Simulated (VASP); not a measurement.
Input for VASP

File POSCAR:
```
AuZn
1
    3.1500000000     0.0000000000     0.0000000000
    0.0000000000     3.1500000000     0.0000000000
    0.0000000000     0.0000000000     3.1500000000
Zn Au
1 1
Direct
  0.5000000000   0.5000000000   0.5000000000
  0.0000000000   0.0000000000   0.0000000000
```

KPOINTS:
```
Automatic mesh
0
Gamma
2 2 2
0 0 0
```

INCAR:
```
SYSTEM = AuZn
PREC = Accurate
ENCUT = 400
EDIFF = 1E-6
NELM = 25
ALGO = VeryFast
LREAL = .FALSE.
LASPH = .TRUE.
ISMEAR = 1
SIGMA = 0.1
GGA = PE
LMAXMIX = 6
LWAVE = .FALSE.
LCHARG = .FALSE.
ISIF = 2
HFSCREEN = 0.2
AEXX = 0.25
LHFCALC = .TRUE.
PRECFOCK = Fast
ISYM = 3
```

POTCAR, in this order: Zn Au (PBE.64 set). Program: vasp_std.

What VASP printed:

**standard output**
```
 POSCAR found type information on POSCAR ZnAu
 POSCAR found :  2 types and       2 ions
 Reading from existing POTCAR
 Reading from existing POTCAR
 LDA part: xc-table for (Slater+PW92), standard interpolation
 POSCAR, INCAR and KPOINTS ok, starting setup
 WAVECAR not read
 entering main loop
       N       E                     dE             d eps       ncg     rms          rms(c)
RMM:   1    -0.271193148353E+04   -0.27119E+04   -0.92756E+03    60   0.151E+03
RMM:   2    -0.273726457443E+04   -0.25333E+02   -0.16520E+03    60   0.317E+02
RMM:   3    -0.275475834068E+04   -0.17494E+02   -0.28026E+02    60   0.115E+02
RMM:   4    -0.275955262108E+04   -0.47943E+01   -0.62899E+01    60   0.537E+01
RMM:   5    -0.275871605996E+04    0.83656E+00   -0.16037E+01    60   0.310E+01
RMM:   6    -0.275846447618E+04    0.25158E+00   -0.93346E+00    60   0.246E+01
RMM:   7    -0.275858603866E+04   -0.12156E+00   -0.79187E+00    60   0.194E+01
RMM:   8    -0.275905554106E+04   -0.46950E+00   -0.55495E+01    60   0.468E+01
RMM:   9    -0.275812005214E+04    0.93549E+00   -0.19455E+01   179   0.264E+01
RMM:  10    -0.275805132507E+04    0.68727E-01   -0.14540E+00   180   0.131E+01
RMM:  11    -0.275806206635E+04   -0.10741E-01   -0.12128E+00   184   0.123E+01
RMM:  12    -0.275806127055E+04    0.79579E-03   -0.12005E+00   185   0.120E+01    0.182E+01
RMM:  13     0.101949848011E+03    0.28600E+04   -0.41790E+01   234   0.895E+01    0.109E+01
RMM:  14     0.100043803591E+03   -0.19060E+01   -0.12845E+01   202   0.380E+01    0.235E+00
RMM:  15     0.102161417861E+03    0.21176E+01   -0.13095E+00   183   0.259E+01    0.151E+00
RMM:  16     0.102239180734E+03    0.77763E-01   -0.83711E-01   178   0.172E+01    0.693E-01
RMM:  17     0.102331544668E+03    0.92364E-01   -0.56211E-01   187   0.186E+01    0.560E-01
RMM:  18     0.102147512585E+03   -0.18403E+00   -0.76913E-01   192   0.184E+01    0.553E-01
RMM:  19     0.102297967809E+03    0.15046E+00   -0.52432E-01   193   0.179E+01    0.277E-01
RMM:  20     0.102224260141E+03   -0.73708E-01   -0.70399E-01   200   0.180E+01    0.246E-01
RMM:  21     0.102282159784E+03    0.57900E-01   -0.50529E-01   200   0.179E+01    0.280E-01
RMM:  22     0.102220506765E+03   -0.61653E-01   -0.53332E-01   199   0.181E+01    0.345E-01
RMM:  23     0.102302302701E+03    0.81796E-01   -0.52247E-01   201   0.183E+01    0.545E-01
RMM:  24     0.102152476856E+03   -0.14983E+00   -0.69089E-01   199   0.184E+01    0.511E-01
RMM:  25     0.102300039270E+03    0.14756E+00   -0.55228E-01   199   0.178E+01

 -----------------------------------------------------------------------------
|                                                                             |
|           W    W    AA    RRRRR   N    N  II  N    N   GGGG   !!!           |
|           W    W   A  A   R    R  NN   N  II  NN   N  G    G  !!!           |
|           W    W  A    A  R    R  N N  N  II  N N  N  G       !!!           |
|           W WW W  AAAAAA  RRRRR   N  N N  II  N  N N  G  GGG   !            |
|           WW  WW  A    A  R   R   N   NN  II  N   NN  G    G                |
|           W    W  A    A  R    R  N    N  II  N    N   GGGG   !!!           |
|                                                                             |
|     The electronic self-consistency was not achieved in the given           |
|     number of steps (NELM). The forces and other quantities evaluated       |
|     might not be reliable so examine the results carefully. If you find     |
|     spurious results, we suggest increasing NELM, if you were close to      |
|     convergence or switching to a different ALGO or adjusting the           |
|     density mixing parameters otherwise.                                    |
|                                                                             |
 -----------------------------------------------------------------------------

   1 F= 0.10230004E+03 E0= 0.10230338E+03  d E =-.100149E-01
```

**OUTCAR**
```
------------------------ aborting loop EDIFF was not reached (unconverged)  ----------------------------
  FORCE on cell =-STRESS in cart. coord.  units (eV):
  Direction    XX          YY          ZZ          XY          YZ          ZX
  --------------------------------------------------------------------------------------
  Total     -123.9814571   -123.9814571   -123.9814571     -0.0000000     -0.0000000      0.0000000
  in kB    -6355.2941627  -6355.2941627  -6355.2941627     -0.0000000     -0.0000000      0.0000000
  external PRESSURE =   -6355.2941627 kB  Pullay stress =       0.0000000 kB
  volume of cell :       31.26
      direct lattice vectors                 reciprocal lattice vectors
     3.150000000  0.000000000  0.000000000     0.317460317  0.000000000  0.000000000
     0.000000000  3.150000000  0.000000000     0.000000000  0.317460317  0.000000000
     0.000000000  0.000000000  3.150000000     0.000000000  0.000000000  0.317460317
 POSITION                                       TOTAL-FORCE (eV/Angst)
 -----------------------------------------------------------------------------------
      1.57500      1.57500      1.57500         0.000000      0.000000      0.000000
      0.00000      0.00000      0.00000         0.000000      0.000000      0.000000
 -----------------------------------------------------------------------------------
    total drift:                               -0.008503     -0.010159     -0.006967
  FREE ENERGIE OF THE ION-ELECTRON SYSTEM (eV)
  ---------------------------------------------------
  free  energy   TOTEN  =       102.3000392700 eV

  energy  without entropy=      102.3100541316  energy(sigma->0) =      102.30337756

  exchange ACFDT corr.  =        -0.11078155  see jH, gK, PRB 81, 115126
```
(Selected blocks of OUTCAR.)

### Question
From input and log, find the fault in this run and mend it.

### Answer
The cause: a hybrid functional was run with ALGO = VeryFast. The run did not converge; its last values are not results. Against the sound run, the energy per atom (σ→0) increases by 53.633 eV/atom; the pressure drops by 635.09 GPa. To mend it, set ALGO = Normal and raise NELM to 100: the mended run needs 68 electronic steps, more than the 25 allowed here.

The mended run (HSE06 screened hybrid, plane waves, VASP's PBE PAW potentials (set 64)) converges, and its OSZICAR ends with
```
   1 F= -.49657813E+01 E0= -.49626916E+01  d E =-.926919E-02
```

The compound is AuZn in the CsCl type structure. The cell was not relaxed at this level, and the 2×2×2 mesh is too coarse for a converged energy of a metal. The electron count is odd and the run is not spin-polarised, which forces a metal.
